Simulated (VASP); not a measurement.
# BaLu with r2SCAN: from relaxation to properties, part 2 of 4

What structure does BaLu take at this level, and what are its properties? The cell is invented: it takes the structure of a Materials Project entry for SbPb (space group 225 there), with all of its atoms replaced by other elements, volume scaled by an estimate. It may not be a known or stable phase.

VASP 6.6.1, plane waves and PAW; the level of theory is named at each step.

Still holding for the runs below: The data set Lu_3 holds the 4f electrons frozen in the core, so no f bands or f moments appear. This run has no spin polarisation. Its electron count is odd, so without a moment it is a metal by construction. The k-mesh is coarse for a metal.

So far. Step 2 (Rough relaxation of the start cell): It ends with forces that vanish by symmetry and a pressure of 0.05 GPa.

**3. Relaxing cell and atoms (r2SCAN)**

Level of this step: r2SCAN, 4f electrons in the core; plane waves and PAW (Lu_3, Ba_sv); invented cell (VASP).

Properties are meant for the cell that this level of theory prefers, so cell and atoms are relaxed first (ISIF = 3) until forces and stress are small; EDIFFG sets the threshold.

File INCAR:

```
SYSTEM = BaLu
PREC = Accurate
ENCUT = 400
EDIFF = 1E-06
NELM = 100
ISMEAR = 0
SIGMA = 0.05
LREAL = .FALSE.
ALGO = Normal
METAGGA = R2SCAN
LASPH = .TRUE.
NBANDS = 15
LORBIT = 11
LWAVE = .FALSE.
LCHARG = .FALSE.
IBRION = 2
NSW = 60
ISIF = 3
EDIFFG = -0.01
```

File POSCAR:

```
BaLu
1.0
    0.0000000000      3.5873395300      3.5873395300
    3.5873395300      0.0000000000      3.5873395300
    3.5873395300      3.5873395300      0.0000000000
Lu Ba
1 1
Direct
    0.5000000000      0.5000000000      0.5000000000
    0.0000000000      0.0000000000      0.0000000000
```

File KPOINTS:

```
Automatic mesh
0
Gamma
6 6 6
0 0 0
```

Potentials, in the order of the species: Lu_3 and Ba_sv (PBE family, release 64).

Launch:

```console
mpirun -np 1 vasp_std
```

Log:

```text
[banner, memory and clock lines left out]
running    1 mpi-ranks, on    1 nodes
 distrk:  each k-point on    1 cores,    1 groups
 distr:  one band on    1 cores,    1 groups

 POSCAR found type information on POSCAR LuBa
 POSCAR found :  2 types and       2 ions
 [... a notice as in an earlier step ...]

 LDA part: xc-table for (None), standard interpolation
 POSCAR, INCAR and KPOINTS ok, starting setup
 FFT: planning ... GRIDC
 FFT: planning ... GRID_SOFT
 FFT: planning ... GRID
 WAVECAR not read
 entering main loop
       N       E                     dE             d eps       ncg     rms          rms(c)
DAV:   1     0.283089623491E+02    0.28309E+02   -0.73408E+03   728   0.101E+03
DAV:   2    -0.610355971595E+02   -0.89345E+02   -0.87237E+02   850   0.361E+02
DAV:   3    -0.665531931721E+02   -0.55176E+01   -0.54628E+01   831   0.607E+01
DAV:   4    -0.667012517488E+02   -0.14806E+00   -0.14782E+00   605   0.743E+00
DAV:   5    -0.667134761435E+02   -0.12224E-01   -0.12216E-01   804   0.212E+00    0.120E+01
DAV:   6    -0.626354137257E+02    0.40781E+01   -0.25985E+00   776   0.128E+01    0.665E+00
DAV:   7    -0.626514942006E+02   -0.16080E-01   -0.34189E-01   872   0.669E+00    0.138E+00
DAV:   8    -0.626564039502E+02   -0.49097E-02   -0.19921E-02   593   0.106E+00    0.310E-01
DAV:   9    -0.626565778126E+02   -0.17386E-03   -0.55756E-03   880   0.701E-01    0.106E-01
DAV:  10    -0.626566525244E+02   -0.74712E-04   -0.58445E-04   728   0.196E-01    0.700E-02
DAV:  11    -0.626567055520E+02   -0.53028E-04   -0.18210E-04   761   0.121E-01    0.159E-02
DAV:  12    -0.626567064173E+02   -0.86524E-06   -0.24399E-05   788   0.365E-02    0.479E-03
DAV:  13    -0.626567067073E+02   -0.28997E-06   -0.14085E-06   575   0.114E-02
   1 F= -.62656707E+02 E0= -.62654170E+02  d E =-.626567E+02
 curvature:   0.00 expect dE= 0.000E+00 dE for cont linesearch  0.000E+00
 trial: gam= 0.00000 g(F)=  0.416E-59 g(S)=  0.698E-03 ort = 0.000E+00 (trialstep = 0.100E+01)
 search vector abs. value=  0.698E-03
 bond charge predicted
       N       E                     dE             d eps       ncg     rms          rms(c)
DAV:   1    -0.626606626617E+02   -0.39562E-02   -0.11945E-01   568   0.531E+00    0.345E-01
DAV:   2    -0.626581879136E+02    0.24747E-02   -0.79689E-03   714   0.958E-01    0.162E-01
DAV:   3    -0.626571755323E+02    0.10124E-02   -0.31731E-03   764   0.624E-01    0.665E-02
DAV:   4    -0.626571943376E+02   -0.18805E-04   -0.23141E-04   835   0.111E-01    0.331E-02
DAV:   5    -0.626572017738E+02   -0.74363E-05   -0.40345E-05   816   0.381E-02    0.655E-03
DAV:   6    -0.626572019369E+02   -0.16310E-06   -0.42426E-06   732   0.232E-02
   2 F= -.62657202E+02 E0= -.62654812E+02  d E =-.495230E-03
 trial-energy change:   -0.000495  1 .order   -0.000491   -0.000698   -0.000285
 step:   1.6902(harm=  1.6902)  dis= 0.00000  next Energy=   -62.657296 (dE=-0.590E-03)
 bond charge predicted
       N       E                     dE             d eps       ncg     rms          rms(c)
DAV:   1    -0.626589409093E+02   -0.17391E-02   -0.56653E-02   568   0.365E+00    0.233E-01
DAV:   2    -0.626577930629E+02    0.11478E-02   -0.38034E-03   714   0.651E-01    0.112E-01
DAV:   3    -0.626573012400E+02    0.49182E-03   -0.15740E-03   738   0.443E-01    0.414E-02
DAV:   4    -0.626573096514E+02   -0.84114E-05   -0.11318E-04   898   0.789E-02    0.211E-02
DAV:   5    -0.626573109848E+02   -0.13334E-05   -0.11541E-05   744   0.208E-02    0.457E-03
DAV:   6    -0.626573107649E+02    0.21986E-06   -0.25494E-06   599   0.170E-02
   3 F= -.62657311E+02 E0= -.62655008E+02  d E =-.604058E-03
 curvature:  -0.85 expect dE=-0.178E-06 dE for cont linesearch -0.178E-06
 trial: gam=-0.01709 g(F)=  0.151E-59 g(S)=  0.211E-06 ort = 0.121E-04 (trialstep = 0.114E+01)
 search vector abs. value=  0.164E-09
 reached required accuracy - stopping structural energy minimisation
```

Run time: 76 s. Hardware: 1 MPI rank of Intel Xeon 6975P-C (Granite Rapids), shared host; peak memory 0.23 GiB.

Parts of OUTCAR (step 3):

```text
  LATTYP: Found a face centered cubic cell.
 ALAT       =     7.1746790600

The static configuration has the point symmetry O_h .

 Found     16 irreducible k-points:

   k-points           NKPTS =     16   k-points in BZ     NKDIM =     16   number of bands    NBANDS=     15

   dimension x,y,z NGX =    36 NGY =   36 NGZ =   36
   dimension x,y,z NGXF=    72 NGYF=   72 NGZF=   72

   ENCUT  =  400.0 eV  29.40 Ry    5.42 a.u.   8.27  8.27  8.27*2*pi/ulx,y,z

   NELECT =      19.0000    total number of electrons

 E-fermi :   1.9782

 k-point     1 :       0.0000    0.0000    0.0000
  band No.  band energies     occupation
    ...
      9       1.6371      2.00000
     10       1.6371      2.00000
     11       1.6371      2.00000
     12       1.8736      1.99690
     13       1.8736      1.99690
     14       6.9220      0.00000
     15       7.2396      0.00000

 k-point     2 :       0.1667    0.0000    0.0000
  band No.  band energies     occupation
    ...
      7     -12.1111      2.00000
      8      -1.9024      2.00000
      9       1.5223      2.00000
     10       1.8745      1.99662
     11       1.8745      1.99662
     12       2.0791      0.00431
     13       2.0791      0.00431
     14       5.7185      0.00000
     15       6.3150      0.00000

  Total        0.0017084      0.0017084      0.0017084      0.0000000      0.0000000     -0.0000000
  in kB        0.0292917      0.0292917      0.0292917      0.0000000      0.0000000     -0.0000000
  external PRESSURE =       0.0292917 kB  Pullay stress =       0.0000000 kB

  energy-cutoff  :      400.00
  volume of cell :       93.44
      direct lattice vectors                 reciprocal lattice vectors
    -0.000000000  3.601702291  3.601702291    -0.138823245  0.138823245  0.138823245
     3.601702291  0.000000000  3.601702291     0.138823245 -0.138823245  0.138823245
     3.601702291  3.601702291  0.000000000     0.138823245  0.138823245 -0.138823245

 POSITION                                       TOTAL-FORCE (eV/Angst)
 -----------------------------------------------------------------------------------
      3.60170      3.60170      3.60170        -0.000000     -0.000000     -0.000000
      0.00000      0.00000      0.00000         0.000000      0.000000      0.000000
 -----------------------------------------------------------------------------------
    total drift:                                0.000000      0.000000      0.000000

  FREE ENERGIE OF THE ION-ELECTRON SYSTEM (eV)
  ---------------------------------------------------
  free  energy   TOTEN  =       -62.6573107649 eV

  energy  without entropy=      -62.6527051363  energy(sigma->0) =      -62.65500795

 total charge
# of ion       s       p       d       tot
------------------------------------------
    1        0.609   6.208   0.630   7.448
    2        2.039   5.564   0.417   8.020
--------------------------------------------------
tot          2.648  11.773   1.047  15.467

[... 2 parts as in an earlier step ...]

[... 7 further parts left out ...]
```

The steps of the relaxation:

```
step  energy less that of the first step (eV)  largest force (eV/Å)  pressure (GPa)  volume (Å³)
   1                                   0.0000                0.0000            0.17        92.33
   2                                  -0.0005                0.0000            0.07        92.99
   3                                  -0.0006                0.0000            0.00        93.44
```

```
conventional cell, symmetrised  before  after  change
                         a (Å)   7.175  7.203  +0.4 %
                         b (Å)   7.175  7.203  +0.4 %
                         c (Å)   7.175  7.203  +0.4 %
              volume (Å³/atom)   46.17  46.72  +1.2 %
```

The relaxed structure:

```xyz
2
Lattice="0.0000 3.6017 3.6017 3.6017 0.0000 3.6017 3.6017 3.6017 0.0000" Properties=species:S:1:pos:R:3 pbc="T T T"
Lu    3.6017    3.6017    3.6017
Ba    0.0000    0.0000    0.0000
```

This step gave:

```yaml
irreducible_k_points: 16
free_energy_toten: -62.6573 eV
energy_at_zero_smearing: -62.6550 eV
fermi_energy: 1.978 eV
pressure: 0.002929 GPa
scf_cycles_over_all_ionic_steps: 25
```

It ends with forces that vanish by symmetry and a pressure of 0.00 GPa.

**4. Second relaxation**

The basis stayed that of the start cell while the cell moved. A rerun from the cell reached resets it; the error of the finite cutoff stays.

INCAR is that of step 3.

File POSCAR:

```
BaLu
1.0
    0.0000000000      3.6017022906      3.6017022906
    3.6017022906      0.0000000000      3.6017022906
    3.6017022906      3.6017022906      0.0000000000
Lu Ba
1 1
Direct
    0.5000000000      0.5000000000      0.5000000000
    0.0000000000      0.0000000000      0.0000000000
```

KPOINTS is that of step 3.

Launch:

```console
mpirun -np 1 vasp_std
```

Log:

```text
[... set-up lines as in an earlier step ...]
 entering main loop
       N       E                     dE             d eps       ncg     rms          rms(c)
DAV:   1     0.299218988220E+02    0.29922E+02   -0.75453E+03   720   0.103E+03
DAV:   2    -0.611503321837E+02   -0.91072E+02   -0.88943E+02   840   0.371E+02
DAV:   3    -0.665343674679E+02   -0.53840E+01   -0.53200E+01   831   0.596E+01
DAV:   4    -0.667019197994E+02   -0.16755E+00   -0.16671E+00   625   0.780E+00
DAV:   5    -0.667187810325E+02   -0.16861E-01   -0.16859E-01   843   0.204E+00    0.120E+01
DAV:   6    -0.626373215404E+02    0.40815E+01   -0.26694E+00   761   0.126E+01    0.672E+00
DAV:   7    -0.626517935851E+02   -0.14472E-01   -0.34261E-01   856   0.675E+00    0.137E+00
DAV:   8    -0.626569840387E+02   -0.51905E-02   -0.19996E-02   599   0.104E+00    0.330E-01
DAV:   9    -0.626572473975E+02   -0.26336E-03   -0.58797E-03   834   0.745E-01    0.114E-01
DAV:  10    -0.626573357010E+02   -0.88304E-04   -0.62195E-04   717   0.197E-01    0.804E-02
DAV:  11    -0.626573942349E+02   -0.58534E-04   -0.20054E-04   750   0.123E-01    0.150E-02
DAV:  12    -0.626573953577E+02   -0.11228E-05   -0.27357E-05   754   0.404E-02    0.517E-03
DAV:  13    -0.626573957803E+02   -0.42254E-06   -0.18763E-06   547   0.128E-02
   1 F= -.62657396E+02 E0= -.62655093E+02  d E =-.626574E+02
 curvature:   0.00 expect dE= 0.000E+00 dE for cont linesearch  0.000E+00
 trial: gam= 0.00000 g(F)=  0.440E-60 g(S)=  0.930E-06 ort = 0.000E+00 (trialstep = 0.100E+01)
 search vector abs. value=  0.930E-06
 reached required accuracy - stopping structural energy minimisation
```

Run time: 36 s. Hardware: 1 MPI rank; peak memory 0.21 GiB.

OUTCAR, selected parts (step 4):

```text
  LATTYP: Found a face centered cubic cell.
 ALAT       =     7.2034045812

The static configuration has the point symmetry O_h .

 Found     16 irreducible k-points:

   ENCUT  =  400.0 eV  29.40 Ry    5.42 a.u.   8.31  8.31  8.31*2*pi/ulx,y,z

   NELECT =      19.0000    total number of electrons

 E-fermi :   1.9781

 k-point     1 :       0.0000    0.0000    0.0000
  band No.  band energies     occupation
    ...
      9       1.6371      2.00000
     10       1.6371      2.00000
     11       1.6371      2.00000
     12       1.8736      1.99689
     13       1.8736      1.99689
     14       6.9220      0.00000
     15       7.2400      0.00000

 k-point     2 :       0.1667    0.0000    0.0000
  band No.  band energies     occupation
    ...
      7     -12.1113      2.00000
      8      -1.9025      2.00000
      9       1.5222      2.00000
     10       1.8745      1.99662
     11       1.8745      1.99662
     12       2.0791      0.00430
     13       2.0791      0.00430
     14       5.7184      0.00000
     15       6.3149      0.00000

  Total        0.0035846      0.0035846      0.0035846      0.0000000      0.0000000      0.0000000
  in kB        0.0614605      0.0614605      0.0614605      0.0000000      0.0000000      0.0000000
  external PRESSURE =       0.0614605 kB  Pullay stress =       0.0000000 kB

  energy-cutoff  :      400.00
  volume of cell :       93.44
      direct lattice vectors                 reciprocal lattice vectors
     0.000000000  3.601702291  3.601702291    -0.138823245  0.138823245  0.138823245
     3.601702291  0.000000000  3.601702291     0.138823245 -0.138823245  0.138823245
     3.601702291  3.601702291  0.000000000     0.138823245  0.138823245 -0.138823245

 POSITION                                       TOTAL-FORCE (eV/Angst)
 -----------------------------------------------------------------------------------
      3.60170      3.60170      3.60170         0.000000     -0.000000      0.000000
      0.00000      0.00000      0.00000        -0.000000      0.000000     -0.000000
 -----------------------------------------------------------------------------------
    total drift:                                0.000000      0.000000      0.000000

  FREE ENERGIE OF THE ION-ELECTRON SYSTEM (eV)
  ---------------------------------------------------
  free  energy   TOTEN  =       -62.6573957803 eV

  energy  without entropy=      -62.6527908429  energy(sigma->0) =      -62.65509331

[... 6 parts as in an earlier step ...]

[... 6 further parts left out ...]
```

Little changed from the start: no atom moved by 0.005 Å and no cell edge by 0.1 %.

Numbers from this step:

```
free energy (TOTEN)             : -62.6574 eV
energy at zero smearing         : -62.6551 eV
pressure                        : 0.006146 GPa
SCF cycles over all ionic steps : 13
```

It ends with forces that vanish by symmetry and a pressure of 0.01 GPa. The volume moved by under 0.01 %: the run met its threshold at the first step.

**5. Density, ELF and potential (r2SCAN)**

The relaxed cell gets a fresh self-consistent run, on a basis set for its own volume, to fix the density and to check the remaining stress.

INCAR: that of step 4 with these lines changed.

```diff
@@ -14,6 +14,5 @@
 LWAVE = .FALSE.
-LCHARG = .FALSE.
-IBRION = 2
-NSW = 60
-ISIF = 3
-EDIFFG = -0.01
+LCHARG = .TRUE.
+ISIF = 2
+LELF = .TRUE.
+LVHAR = .TRUE.
```

POSCAR is that of step 4.

KPOINTS is that of step 4.

Launch:

```console
mpirun -np 1 vasp_std
```

Log:

```text
[... set-up lines as in an earlier step ...]
 entering main loop
       N       E                     dE             d eps       ncg     rms          rms(c)
[... 13 cycles as in an earlier step ...]
   1 F= -.62657396E+02 E0= -.62655093E+02  d E =-.460494E-02
```

Run time: 36 s. Hardware: 1 MPI rank; peak memory 0.21 GiB.

Parts of OUTCAR (step 5):

```text
   NELECT =      19.0000    total number of electrons

 E-fermi :   1.9781

[... 20 parts as in an earlier step ...]

[... 2 further parts left out ...]
```

This step gave:

```yaml
scf_cycles: 13
```

Valence electrons inside each PAW sphere by angular momentum. Sphere charges, by row:

```
atom  s (e)  p (e)  d (e)  tot (e)
 Lu1  0.609  6.208   0.63    7.448
 Ba2  2.039  5.564  0.417     8.02
```

ELF in the ac plane of the cell as run, not the conventional one, at fractional y = 0.000, with atoms of Ba within 0.2 Å of it. It is the smooth field of the valence electrons, not physical close to the nuclei.

Ten even steps from '_' (0.10) to '@' (0.87), each cell a mean:
```
**##@@%%--__::==--__..##@@%%
@@@@@@@@==__..====::__::%%@@
@@@@@@%%==____==++==::__::##
==**##++..____==****==::__..
__......____..==**##**==::__
..________..::==++****++==--
----::::::----==============
--==++++++++==--::..____..::
__::==******++--..__________
____..==****++::____..====--
**::__..==**++::__..++%%@@%%
@@%%--__..==++::__..##@@@@@@
%%@@%%::__::==--__..**@@@@##
==%%@@**____----..__==@@@@**
```
Columns run along a (5.1 Å), rows up along c (5.1 Å). Atoms in or near the plane, at fractional coordinates: Ba at (0.00, 0.00).

Electrostatic potential energy in the ac plane of the cell as run, not the conventional one, at fractional y = 0.000, with atoms of Ba within 0.2 Å of it. With pseudopotentials it is smooth inside the atoms' cores, unlike the true potential.

Ten even steps from '_' (-25 eV) to '@' (3 eV), each cell a mean:
```
____::++##@@@@@@@@@@%%++--__
..__::==**%%@@@@@@@@@@##++--
==--==++##%%@@@@@@@@@@%%##++
********##%%@@@@@@@@@@@@@@%%
%%%%##%%%%@@@@@@@@@@@@@@@@@@
@@@@@@@@@@@@@@@@@@@@@@@@@@@@
@@@@@@@@@@@@@@@@@@@@@@@@@@@@
@@@@@@@@@@@@@@@@@@@@@@@@@@@@
@@@@@@@@@@@@@@@@@@@@%%%%%%@@
%%@@@@@@@@@@@@@@@@%%####**##
**##%%@@@@@@@@@@@@%%**++==++
--++##%%@@@@@@@@@@##**==::::
__::++##@@@@@@@@@@%%**--____
____--**%%@@@@@@@@%%**==..__
```
Columns run along a (5.1 Å; values clipped at the 3rd and 97th percentile), rows up along c (5.1 Å). Atoms in or near the plane, at fractional coordinates: Ba at (0.00, 0.00).

Valence density in the ac plane of the cell as run, not the conventional one, at fractional y = 0.000, with atoms of Ba within 0.2 Å of it. It is the smooth field of the valence electrons, not physical close to the nuclei.

Values in e/Å³, 14 rows by 14 columns, each cell a mean:
```
0.6 1.0 1.3 0.6 0.2 0.1 0.1 0.1 0.1 0.1 0.1 0.5 1.1 1.2
1.3 1.3 1.2 0.7 0.2 0.1 0.1 0.1 0.1 0.1 0.1 0.2 0.5 1.1
0.8 1.0 0.9 0.5 0.2 0.1 0.1 0.1 0.1 0.1 0.1 0.1 0.2 0.5
0.3 0.4 0.4 0.3 0.1 0.1 0.1 0.1 0.1 0.1 0.1 0.1 0.1 0.1
0.1 0.1 0.1 0.1 0.1 0.1 0.1 0.1 0.1 0.1 0.1 0.1 0.1 0.1
0.1 0.1 0.1 0.1 0.1 0.1 0.1 0.1 0.1 0.1 0.1 0.1 0.1 0.1
0.1 0.1 0.1 0.1 0.1 0.1 0.1 0.1 0.1 0.1 0.1 0.1 0.1 0.1
0.1 0.1 0.1 0.1 0.1 0.1 0.1 0.1 0.1 0.1 0.1 0.1 0.1 0.1
0.1 0.1 0.1 0.1 0.1 0.1 0.1 0.1 0.1 0.1 0.1 0.1 0.1 0.1
0.1 0.1 0.1 0.1 0.1 0.1 0.1 0.1 0.1 0.1 0.1 0.2 0.2 0.2
0.4 0.2 0.1 0.1 0.1 0.1 0.1 0.1 0.1 0.1 0.3 0.5 0.7 0.6
1.0 0.6 0.2 0.1 0.1 0.1 0.1 0.1 0.1 0.1 0.4 0.9 1.2 1.3
1.2 1.2 0.6 0.2 0.1 0.1 0.1 0.1 0.1 0.1 0.4 1.0 1.3 1.0
0.4 1.2 1.0 0.4 0.1 0.1 0.1 0.1 0.1 0.1 0.3 0.8 1.3 0.6
```
Columns run along a (5.1 Å), rows up along c (5.1 Å). Atoms in or near the plane, at fractional coordinates: Ba at (0.00, 0.00).

In this run the pressure is 0.01 GPa, small enough to go on.

(Continued in part 3 of 4.)

[Lines on the potential files, build, host, timing and source positions are cut from VASP's logs without a mark.]

[Logs are printed without paths, hosts, clocks, repeated set-up lines and the standing remarks that a program may print on its own settings, such as how far it seeks lower states.]

[Hosts, paths, dates, database ids (printed as entryN), source tags and the programs' standing remarks are cut or masked in the printed files.]

[A measured line is paired with the nearest computed mode of its activity, which favours agreement.]

[In band tables of VASP the shares of atoms and orbitals are scaled to a sum of 1 inside the atoms' spheres.]
